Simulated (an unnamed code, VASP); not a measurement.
## Cross-check of SnO between VASP and the unnamed code

One calculation is typed for both programs; each brings its own data sets and cutoff. How far apart do they land? The cell is generated by rule, not measured, and may not be a known phase. The cell is taken from a series of runs on this material, whose earlier steps may have relaxed or scaled it; both programs get it as it stands.

Program: the unnamed code. Level of theory: plane waves, with VASP 6.6.1 beside it; zone-centre phonons at PBEsol. Results are calculated unless marked as measured.

The structure was built from a prototype and need not be the compound's stable phase.

**1. Starting point**

It takes space group Pmma (No. 51, orthorhombic). The conventional cell has a = 4.500 Å, b = 2.922 Å, c = 5.106 Å, α = 90.00°, β = 90.00°, γ = 90.00°. Sn has 2 O at 2.23 Å nearest. Nearest to O lie 2 Sn at 2.23 Å. Farther neighbours and most contacts between anions are not listed.

**2. The unnamed code: zone-centre phonons, PBEsol**

The unnamed code runs on its default PAW (the set named soft_2) files.

Second derivatives magnify differences that forces hide, and they need a tight electronic threshold.

input.yaml

```yaml
crystal:
  lattice:
    - [4.5004014198, 0.0, 0.0]
    - [0.0, 2.9220962553, 0.0]
    - [0.0, 0.0, 5.1064207558]
  atoms:
    - { symbol: Sn, position: [0.75, 0.0, 0.7110391927] }
    - { symbol: Sn, position: [0.25, 0.0, 0.2889608073] }
    - { symbol: O, position: [0.25, 0.5, 0.6196614694] }
    - { symbol: O, position: [0.75, 0.5, 0.3803385306] }
kpoints:
  mp_grid: { grid: [8, 12, 8] }
hamiltonian:
  xc: pbesol
scf:
  occupations: { method: methfessel_paxton, width: 0.15 }
output:
  eigenvalues: true
phonons:
  method: dfpt
```

The run is started by

```
> dft run input.yaml --threads 4 --pin off --max-ram 7168MiB --backend cpu --events-out ev --progress --plain --runs-dir out
```

Numbers of over 12 decimals in the logs are rounded to 6 here.

What it wrote:

```text
zone centre: on kpoints.mp_grid the ground state, and the responses unless they are solved on pairs of k-points, stand on 175 of the mesh's 768 k-points, reduced under 4 symmetry operations, with k and −k counted as one. Each operation leaves every solved displacement unchanged or reverses it
Engine: dft, aarch64-unknown-linux-gnu
Pseudopotentials: kind: paw
Pseudopotential: Sn, paw, valence charge 14, recommended cutoff 420 eV (normal), Sn.paw
Pseudopotential: O, paw, valence charge 6, recommended cutoff 420 eV (normal), O.paw
Functional definition: PBEsol
  exchange = pbesol_x
  correlation = pbesol_c
Crystal: 4 atoms, lattice volume = 67.153 Å³
Basis set: ecut = 420 eV, 1307 PW (Γ), exchange–correlation on 64×40×72 points (8 copies of the dense FFT grid, shifted against one another)
Bands: 24, of which v1, the nominal top of the filled ones, is band 20 counted from 1 (19 counted from 0)
Symmetry: 8 space group operations
k-points: 175 of 768 (irreducible under 4 space group operations, time reversal used)
Non-local potential: Sn, projectors of the file, l = 0: 2, l = 1: 2, l = 2: 2, l = 3: 2
Non-local potential: O, projectors of the file, l = 0: 2, l = 1: 2, l = 2: 1
PAW form: soft (Blöchl's): semilocal exchange-correlation on the pseudo side does not see the compensation charge
PAW frozen core: Sn, regenerated for the run's functional, and the local potential with it (the file was generated under x = pbe(κ = 0.804, μ = 0.219515), c = pbe(β = 0.066725))
PAW frozen core: O, regenerated for the run's functional, and the local potential with it (the file was generated under x = pbe(κ = 0.804, μ = 0.219515), c = pbe(β = 0.066725))
PAW one-centre angular grid: Sn, 590 points (default); XC on 64 Gauss nodes
PAW one-centre angular grid: O, 110 points (default); XC on 64 Gauss nodes
Initial density: superposition of atomic densities (neutral atoms: chi_scale 0, normalization atom), corrected by the library's trained network
Initial wavefunctions: pseudopotential atomic-orbital guess
Functional: x = pbesol(κ = 0.804, μ = 0.123457), c = pbesol(β = 0.046)
SCF iter   1: F=—  HF=-13019.114373 eV  |F-HF|=—  |Δ(HF+E_count)|=         —  Δρ=1.60e-2  dr2=1.61e-1  ethr=1.77e-3  ⟨swp⟩=5.4  Hψ=18885  notcnv=0
preconditioner: auto → Kerker (q_TF=auto, 2.503 Å⁻¹)  [metal: Δε(μ)=0.036 eV  Ē_g=17.304 eV  σ=0.150 eV  W_gap=0.20  n_scr=16 (ndim 8)  ℏωp=28.7 eV  f_vac=0.004  D(μ)=0.11/eV (n_scr^D=0)]
SCF iter   2: F=—  HF=-13019.084329 eV  |F-HF|=—  |Δ(HF+E_count)|=   3.00e-2  S|Δr|=    0.00e0  Δρ=6.26e-3  dr2=2.89e-2  ethr=4.03e-4  ⟨swp⟩=1.1  Hψ=5625  notcnv=0
SCF iter   3: F=—  HF=-13019.078853 eV  |F-HF|=—  |Δ(HF+E_count)|=   5.48e-3  S|Δr|=    0.00e0  Δρ=1.12e-3  dr2=7.24e-4  ethr=7.23e-5  ⟨swp⟩=2.0  Hψ=5293  notcnv=0
SCF iter   4: F=—  HF=-13019.078799 eV  |F-HF|=—  |Δ(HF+E_count)|=   5.33e-5  S|Δr|=    0.00e0  Δρ=1.81e-4  dr2=2.03e-5  ethr=1.81e-6  ⟨swp⟩=2.2  Hψ=6221  notcnv=0
SCF iter   5: F=—  HF=-13019.078793 eV  |F-HF|=—  |Δ(HF+E_count)|=   5.82e-6  S|Δr|=    0.00e0  Δρ=7.18e-5  dr2=4.46e-6  ethr=5.07e-8  ⟨swp⟩=2.0  Hψ=7617  notcnv=0
SCF iter   6: F=—  HF=-13019.078794 eV  |F-HF|=—  |Δ(HF+E_count)|=   8.67e-7  S|Δr|=    0.00e0  Δρ=1.96e-5  dr2=3.15e-7  ethr=1.11e-8  ⟨swp⟩=2.3  Hψ=6163  notcnv=0
SCF iter   7: F=—  HF=-13019.078794 eV  |F-HF|=—  |Δ(HF+E_count)|=   3.38e-7  S|Δr|=    0.00e0  Δρ=5.38e-6  dr2=2.23e-8  ethr=7.87e-10  ⟨swp⟩=3.0  Hψ=8032  notcnv=0
SCF iter   8: F=—  HF=-13019.078794 eV  |F-HF|=—  |Δ(HF+E_count)|=   1.52e-8  S|Δr|=    0.00e0  Δρ=1.31e-6  dr2=1.43e-9  ethr=5.57e-11  ⟨swp⟩=2.0  Hψ=5483  notcnv=0
SCF iter   9: F=—  HF=-13019.078794 eV  |F-HF|=—  |Δ(HF+E_count)|=  4.53e-10  S|Δr|=    0.00e0  Δρ=2.74e-7  dr2=6.71e-11  ethr=3.57e-12  ⟨swp⟩=2.0  Hψ=5645  notcnv=0
SCF iter  10: F=-13019.078794 eV  HF=-13019.078794 eV  |F-HF|=7.28e-12  |Δ(HF+E_count)|=  9.09e-12  S|Δr|=    0.00e0  Δρ=8.52e-8  dr2=5.14e-12  ethr=1.00e-12  ⟨swp⟩=6.2  Hψ=19672  notcnv=0
SCF 1 converged in 10 iterations: F = -13019.078794 eV  dr2 = 5.14e-12
  greatest PAW one-centre occupation: 0.993 electrons in one spin orbital (limit 2), on the Sn atom at site 1 (counted from 0), in its partial waves of l = 2
DFPT response loops at Γ: preconditioner auto → Kerker (q_TF=auto, 2.503 Å⁻¹) (partly filled bands, converged f_vac=0.000); β = 1.00, the filter's whole step (`scf.mixing.beta` (0.50) is not read by the response loops under this deck's `scf.mixing.preconditioner`; to damp them name `kerker` or `kerker_dos`, under which they read `scf.mixing.beta`, and type it under 1.00, their step now; both keys bind the ground state too); Broyden in place of MSR1
SCF converged after 10 iterations
Stability not checked: this state was not tested for a lower state beside it, because cold or Methfessel-Paxton smearing, or corrected tetrahedra, fill the levels in a way that the test cannot read (fill_not_monotonic; see scf.lower_state_search)
Free energy (F): -13019.078794 eV
Harris-Foulkes:  -13019.078794 eV  (|F-HF|=7.28e-12)
Internal energy: -13019.078922 eV  (E = F + TS)
E sigma→0 (E₀):  -13019.078826 eV
Entropy (-TS):   0.000128 eV (0.032 meV/atom)
Fermi energy:    9.759045 eV
Step filling:    the computed levels leave a gap of 0.0532 eV = 0.4 smearing widths at the electron count; against every level under it full and every level over it empty, smearing changes F+E_penalty+E_count by +0.067 meV and its σ→0 estimate by +0.035 meV
--- Per-component energies (eV) ---
  E_band       = -169.754123
  E_kinetic    = 719.707538
  E_local      = -2558.388931  (includes V_loc(G=0)·N_el)
  E_nonlocal   = 35.402611
  E_hartree    = 1394.142175
  E_xc         = -905.296870
  E_vxc        = -381.751521  (∫ρ·V_xc dr)
  E_paw        = -8429.892128  (= ΣΔE_a)
  E_vpaw       = -773.012887  (= ΣTr[D̂ρ^β])
  E_aug_tail   = 0.004721  (compensation charges beyond the density's cutoff)
  E_ewald      = -3275.398293
  E_core_change = 0.640255  (= ΣΔE_core)
  E_smearing   = 0.000128  (= −TS)
  E_closure    = 0.000000  (closes the sum)
  Σ components = -13019.078794   (vs F -13019.078794, Δ=0.00e0)
--- Band table (eV; the first three rows and the last of 175) ---
  k-point 0: bands = [... 16 lower, 7.0317, 7.7136, 8.0051, 8.5732, 12.1125, 12.9734, 14.9433, 17.3298]
  k-point 1: bands = [... 16 lower, 7.0370, 7.6702, 8.0063, 8.6325, 12.0386, 12.9304, 14.9076, 16.5454]
  k-point 2: bands = [... 16 lower, 7.0495, 7.5626, 8.0084, 8.6992, 11.9595, 12.8334, 14.8422, 15.2778]
  k-point 174: bands = [... 16 lower, 7.2367, 7.2367, 7.9160, 7.9160, 11.8301, 11.8301, 13.7549, 13.7549]
--- Phonons (Γ-DFPT): 6 representative perturbations + reference, on 175 of 768 k-points (Σ response iterations 20) ---
  k mesh reduced under 4 symmetry operations, with k and −k counted as one. Each operation leaves every solved displacement unchanged or reverses it
  ASR residual: 4.918e-5 → 0.000e0 eV/Å²; symmetrization residual: 5.393e-6 eV/Å²
  ASR residual per site (eV/Å²): 4.92e-5 4.92e-5 7.79e-6 7.79e-6
  Γ frequencies (cm⁻¹): -230.92 -206.73 -109.47 0.00 0.00 0.00 77.45 81.85 168.47 365.13 369.85 412.08
  non-analytic LO–TO correction: not included (Born effective charges unavailable; polar crystals: no LO–TO splitting at Γ)
```

It took 44 s on 4 threads of Arm Neoverse V2, shared host.

In the SCF lines HF is the Harris–Foulkes energy and dr2 the Hartree energy of the density residual, in eV; the loop may stop once dr2 is under the threshold and the program's other checks hold. Hψ counts applications of the Hamiltonian.

**3. VASP: zone-centre phonons, PBEsol**

The same cell, functional, mesh and smearing now go to VASP, with its own data sets and cutoff.

Lines of VASP's logs that name or quote its potential files are left out.

INCAR

```
SYSTEM = SnO
PREC = Accurate
ENCUT = 600
EDIFF = 1E-08
NELM = 120
ISMEAR = 1
SIGMA = 0.15
LREAL = .FALSE.
ALGO = Normal
GGA = PS
NBANDS = 26
LORBIT = 11
LWAVE = .FALSE.
LCHARG = .FALSE.
ISIF = 2
IBRION = 8
LASPH = .TRUE.
GGA_COMPAT = .FALSE.
KPAR = 2
```

POSCAR

```
SnO
1.0
    4.5004014198      0.0000000000      0.0000000000
    0.0000000000      2.9220962553      0.0000000000
    0.0000000000      0.0000000000      5.1064207558
Sn O
2 2
Direct
    0.7500000000      0.0000000000      0.7110391927
    0.2500000000      0.0000000000      0.2889608073
    0.2500000000      0.5000000000      0.6196614694
    0.7500000000      0.5000000000      0.3803385306
```

KPOINTS

```
Automatic mesh
0
Gamma
8 12 8
0 0 0
```

PAW data sets: Sn_d and O (PBE family, release 64).

The run is started by

```
> mpirun -np 2 vasp_std
```

What it wrote:

```text
[banner, memory and clock lines left out]
running    2 mpi-ranks, on    1 nodes
 distrk:  each k-point on    1 cores,    2 groups
 distr:  one band on    1 cores,    1 groups

 POSCAR found type information on POSCAR SnO
 POSCAR found :  2 types and       4 ions
|                                                                             |
|               ----> ADVICE to this user running VASP <----                  |
|                                                                             |
|     You enforced a specific xc type in the INCAR file but a different       |
|     [... a line on the potential file left out ...]
|     I HOPE YOU KNOW WHAT YOU ARE DOING!                                     |
|                                                                             |

 LDA part: xc-table for (Slater+PW92), standard interpolation
 POSCAR, INCAR and KPOINTS ok, starting setup
 FFT: planning ... GRIDC
 FFT: planning ... GRID_SOFT
 FFT: planning ... GRID
 WAVECAR not read
 entering main loop
       N       E                     dE             d eps       ncg     rms          rms(c)
DAV:   1     0.445466700479E+03    0.44547E+03   -0.22476E+04  9228   0.260E+03
DAV:   2     0.438329092506E+02   -0.40163E+03   -0.39053E+03  9558   0.587E+02
DAV:   3    -0.220061082242E+02   -0.65839E+02   -0.64268E+02 10740   0.200E+02
DAV:   4    -0.252606032714E+02   -0.32545E+01   -0.32354E+01 10232   0.469E+01
DAV:   5    -0.253384030161E+02   -0.77800E-01   -0.77740E-01 10362   0.779E+00    0.107E+01
DAV:   6    -0.221742762600E+02    0.31641E+01   -0.20798E+01 14598   0.533E+01    0.589E+00
DAV:   7    -0.219459982264E+02    0.22828E+00   -0.26542E+00 10874   0.103E+01    0.232E+00
DAV:   8    -0.219026729152E+02    0.43325E-01   -0.34996E-01  9814   0.394E+00    0.667E-01
DAV:   9    -0.218924735657E+02    0.10199E-01   -0.35883E-02 15028   0.176E+00    0.205E-01
DAV:  10    -0.218931245261E+02   -0.65096E-03   -0.62521E-03 11632   0.811E-01    0.104E-01
DAV:  11    -0.218929898134E+02    0.13471E-03   -0.13922E-03 13600   0.286E-01    0.280E-02
DAV:  12    -0.218929859197E+02    0.38937E-05   -0.12616E-04  9740   0.871E-02    0.164E-02
DAV:  13    -0.218929847720E+02    0.11477E-05   -0.18505E-05  9992   0.302E-02    0.372E-03
DAV:  14    -0.218929845742E+02    0.19778E-06   -0.79845E-07 12916   0.770E-03    0.988E-04
DAV:  15    -0.218929845924E+02   -0.18222E-07   -0.10074E-07  8646   0.222E-03    0.237E-04
DAV:  16    -0.218929845604E+02    0.31990E-07   -0.29736E-09  4928   0.571E-04    0.108E-04
DAV:  17    -0.218929845625E+02   -0.21164E-08   -0.10339E-09  4836   0.340E-04
   1 F= -.21892985E+02 E0= -.21893044E+02  d E =0.177715E-03
 Linear response reoptimize wavefunctions to high precision
DAV:   1    -0.218929845591E+02    0.34461E-08   -0.49798E-10  4864   0.277E-04
DAV:   2    -0.218929845591E+02    0.22737E-10   -0.18071E-10  4790   0.137E-04
 Linear response DOF=           6
 Linear response progress:
  Degree of freedom:   1/  6
       N       E                     dE             d eps       ncg     rms          rms(c)
RMM:   1    -0.216997344903E+00   -0.21700E+00    0.91577E-01 15533   0.122E+01
RMM:   2    -0.223778041911E+00   -0.67807E-02   -0.17801E-02 21855   0.995E-01    0.605E-02
RMM:   3    -0.223823376533E+00   -0.45335E-04   -0.11338E-03 22342   0.251E-01    0.274E-02
RMM:   4    -0.223616914199E+00    0.20646E-03    0.18283E-05 23525   0.722E-02    0.128E-02
RMM:   5    -0.223560841510E+00    0.56073E-04    0.11864E-05 23695   0.232E-02    0.545E-03
RMM:   6    -0.223553478560E+00    0.73630E-05    0.11837E-05 24114   0.791E-03    0.217E-03
RMM:   7    -0.223561045802E+00   -0.75672E-05    0.68847E-06 24047   0.274E-03    0.423E-04
RMM:   8    -0.223561849019E+00   -0.80322E-06    0.35659E-06 23855   0.113E-03    0.120E-04
RMM:   9    -0.223562202712E+00   -0.35369E-06    0.29610E-06 24129   0.489E-04    0.367E-05
RMM:  10    -0.223562720204E+00   -0.51749E-06    0.23356E-06 24888   0.229E-04    0.160E-05
RMM:  11    -0.223563033540E+00   -0.31334E-06    0.11072E-06 25018   0.136E-04    0.598E-06
RMM:  12    -0.223563048661E+00   -0.15121E-07    0.74278E-07 24974   0.896E-05    0.361E-06
RMM:  13    -0.223563053657E+00   -0.49960E-08    0.63193E-07 24742   0.676E-05    0.115E-06
RMM:  14    -0.223563090213E+00   -0.36556E-07    0.32883E-07 23552   0.528E-05    0.143E-06
RMM:  15    -0.223563103360E+00   -0.13147E-07    0.19777E-07 17757   0.434E-05    0.109E-06
RMM:  16    -0.223563111140E+00   -0.77796E-08    0.14052E-07 17142   0.380E-05    0.671E-07
RMM:  17    -0.223563119081E+00   -0.79407E-08    0.92081E-08 18311   0.344E-05    0.183E-07
 first order change of Fermi-energy   0.72647E-04
 force on displaced ion       1 direction 1 :  -0.967   0.000  -0.000
 Linear response progress:
  Degree of freedom:   2/  6
       N       E                     dE             d eps       ncg     rms          rms(c)
RMM:   1    -0.201985145342E+00   -0.20199E+00    0.60151E-01 16905   0.103E+01
RMM:   2    -0.206890779072E+00   -0.49056E-02   -0.16058E-02 22848   0.918E-01    0.665E-02
RMM:   3    -0.206607699929E+00    0.28308E-03   -0.10566E-03 23514   0.232E-01    0.347E-02
RMM:   4    -0.206199744514E+00    0.40796E-03   -0.93847E-05 23752   0.740E-02    0.964E-03
RMM:   5    -0.206144150694E+00    0.55594E-04   -0.73250E-06 24786   0.220E-02    0.430E-03
[...]
RMM:  14    -0.206153926616E+00   -0.15097E-07    0.43382E-09 25486   0.662E-05    0.110E-06
RMM:  15    -0.206153944630E+00   -0.18014E-07    0.66586E-09 24057   0.537E-05    0.399E-07
RMM:  16    -0.206153947184E+00   -0.25542E-08    0.32197E-09 19315   0.445E-05    0.270E-07
 first order change of Fermi-energy   0.29381E-04
 force on displaced ion       1 direction 2 :   0.000   0.919  -0.002
 Linear response progress:
  Degree of freedom:   3/  6
       N       E                     dE             d eps       ncg     rms          rms(c)
RMM:   1    -0.221412423075E+00   -0.22141E+00    0.90086E-01 11741   0.119E+01
RMM:   2    -0.228026548575E+00   -0.66141E-02   -0.19765E-02 15988   0.109E+00    0.105E-01
RMM:   3    -0.227548030776E+00    0.47852E-03   -0.16262E-03 15614   0.296E-01    0.542E-02
RMM:   4    -0.227081487845E+00    0.46654E-03   -0.27360E-04 16563   0.125E-01    0.212E-02
RMM:   5    -0.227034687993E+00    0.46800E-04    0.78244E-06 17186   0.395E-02    0.114E-02
RMM:   6    -0.227040516502E+00   -0.58285E-05   -0.66488E-06 16812   0.134E-02    0.457E-03
RMM:   7    -0.227050331343E+00   -0.98148E-05    0.37569E-06 17286   0.612E-03    0.217E-03
RMM:   8    -0.227055071372E+00   -0.47400E-05    0.10276E-06 17499   0.234E-03    0.140E-03
RMM:   9    -0.227060484730E+00   -0.54134E-05    0.57190E-07 15931   0.145E-03    0.877E-05
RMM:  10    -0.227059936875E+00    0.54785E-06    0.18251E-06 17809   0.582E-04    0.102E-04
RMM:  11    -0.227060318537E+00   -0.38166E-06    0.12990E-06 17986   0.241E-04    0.452E-05
RMM:  12    -0.227060579930E+00   -0.26139E-06    0.78566E-07 18333   0.116E-04    0.534E-06
RMM:  13    -0.227060633755E+00   -0.53825E-07    0.39421E-07 18408   0.672E-05    0.361E-06
RMM:  14    -0.227060678905E+00   -0.45150E-07    0.20544E-07 17737   0.482E-05    0.158E-06
RMM:  15    -0.227060691759E+00   -0.12854E-07    0.51173E-08 18410   0.386E-05    0.566E-07
RMM:  16    -0.227060691307E+00    0.45206E-09    0.56107E-08 15378   0.341E-05    0.464E-07
 first order change of Fermi-energy  -0.11875E+01
 force on displaced ion       1 direction 3 :   0.000   0.000 -11.129
 Linear response progress:
  Degree of freedom:   4/  6
       N       E                     dE             d eps       ncg     rms          rms(c)
RMM:   1    -0.378132343428E+00   -0.37813E+00    0.30881E-01 23761   0.288E+00
RMM:   2    -0.370986169693E+00    0.71462E-02   -0.89403E-03 19442   0.581E-01    0.101E-01
RMM:   3    -0.371901654568E+00   -0.91548E-03   -0.55847E-04 21232   0.151E-01    0.581E-02
RMM:   4    -0.372933643292E+00   -0.10320E-02   -0.20875E-04 21210   0.845E-02    0.135E-02
RMM:   5    -0.373020468761E+00   -0.86825E-04   -0.48529E-06 22131   0.223E-02    0.377E-03
RMM:   6    -0.373005314302E+00    0.15154E-04   -0.16345E-06 22599   0.597E-03    0.162E-03
RMM:   7    -0.373001025544E+00    0.42888E-05   -0.15833E-08 22522   0.210E-03    0.382E-04
RMM:   8    -0.373001570735E+00   -0.54519E-06   -0.27899E-07 22639   0.725E-04    0.191E-04
RMM:   9    -0.373001993355E+00   -0.42262E-06    0.57042E-08 22796   0.283E-04    0.405E-05
RMM:  10    -0.373001858459E+00    0.13490E-06    0.32621E-08 23882   0.115E-04    0.117E-05
RMM:  11    -0.373001788485E+00    0.69974E-07   -0.34866E-08 23910   0.528E-05    0.620E-06
RMM:  12    -0.373001766008E+00    0.22477E-07   -0.16253E-08 23740   0.358E-05    0.127E-06
RMM:  13    -0.373001766063E+00   -0.55192E-10   -0.70874E-09 20864   0.289E-05    0.507E-07
 first order change of Fermi-energy   0.38770E-04
 force on displaced ion       3 direction 1 :  -3.866   0.000   0.008
 Linear response progress:
  Degree of freedom:   5/  6
       N       E                     dE             d eps       ncg     rms          rms(c)
RMM:   1    -0.360997662687E+00   -0.36100E+00    0.31133E-01 25117   0.304E+00
RMM:   2    -0.353658036610E+00    0.73396E-02   -0.10162E-02 20170   0.741E-01    0.121E-01
RMM:   3    -0.354924747258E+00   -0.12667E-02   -0.82773E-04 22649   0.196E-01    0.676E-02
RMM:   4    -0.356251777417E+00   -0.13270E-02   -0.33097E-04 22157   0.112E-01    0.136E-02
RMM:   5    -0.356195925352E+00    0.55852E-04   -0.14852E-05 23351   0.266E-02    0.272E-03
RMM:   6    -0.356152868407E+00    0.43057E-04   -0.15509E-06 23685   0.727E-03    0.133E-03
RMM:   7    -0.356151871115E+00    0.99729E-06   -0.35053E-07 23803   0.243E-03    0.801E-04
RMM:   8    -0.356149990549E+00    0.18806E-05   -0.96247E-08 23895   0.111E-03    0.116E-04
RMM:   9    -0.356149192909E+00    0.79764E-06   -0.59223E-08 24051   0.323E-04    0.700E-05
RMM:  10    -0.356149302999E+00   -0.11009E-06   -0.67301E-08 24862   0.122E-04    0.377E-05
RMM:  11    -0.356149463538E+00   -0.16054E-06   -0.54085E-08 24400   0.685E-05    0.682E-06
RMM:  12    -0.356149451923E+00    0.11615E-07   -0.60969E-08 25473   0.385E-05    0.183E-06
RMM:  13    -0.356149453418E+00   -0.14948E-08   -0.72181E-08 22136   0.302E-05    0.564E-07
 first order change of Fermi-energy   0.15246E-03
 force on displaced ion       3 direction 2 :   0.000   1.493  -0.002
 Linear response progress:
  Degree of freedom:   6/  6
       N       E                     dE             d eps       ncg     rms          rms(c)
RMM:   1    -0.381779377354E+00   -0.38178E+00    0.35358E-01 17573   0.325E+00
RMM:   2    -0.371085301096E+00    0.10694E-01   -0.10606E-02 14306   0.817E-01    0.135E-01
RMM:   3    -0.372212311089E+00   -0.11270E-02   -0.14353E-03 15418   0.245E-01    0.668E-02
RMM:   4    -0.372831216179E+00   -0.61891E-03   -0.28978E-04 14889   0.103E-01    0.343E-02
RMM:   5    -0.373205732041E+00   -0.37452E-03   -0.55656E-05 16085   0.501E-02    0.102E-02
RMM:   6    -0.373226380383E+00   -0.20648E-04   -0.12517E-05 15320   0.168E-02    0.372E-03
RMM:   7    -0.373221940084E+00    0.44403E-05   -0.25136E-06 16550   0.682E-03    0.185E-03
RMM:   8    -0.373213470359E+00    0.84697E-05   -0.68724E-07 14888   0.284E-03    0.671E-04
RMM:   9    -0.373211565975E+00    0.19044E-05    0.27619E-07 15647   0.130E-03    0.148E-04
RMM:  10    -0.373212270093E+00   -0.70412E-06    0.18782E-07 16265   0.469E-04    0.563E-05
RMM:  11    -0.373212123317E+00    0.14678E-06    0.11466E-07 16996   0.177E-04    0.221E-05
RMM:  12    -0.373212138177E+00   -0.14860E-07    0.63724E-08 17220   0.733E-05    0.477E-06
RMM:  13    -0.373212139530E+00   -0.13529E-08    0.78640E-09 16908   0.409E-05    0.115E-06
 first order change of Fermi-energy  -0.84981E+00
 force on displaced ion       3 direction 3 :   0.000   0.000  -7.466
 Linear response finished
```

(Continued in part 2 of 2.)

[Lines on the potential files, build, host, timing and source positions are cut from VASP's logs without a mark.]

[Logs are printed without paths, hosts, clocks, repeated set-up lines and the standing remarks that a program may print on its own settings, such as how far it seeks lower states.]

[Hosts, paths, dates, database ids (printed as entryN), source tags and the programs' standing remarks are cut or masked in the printed files.]
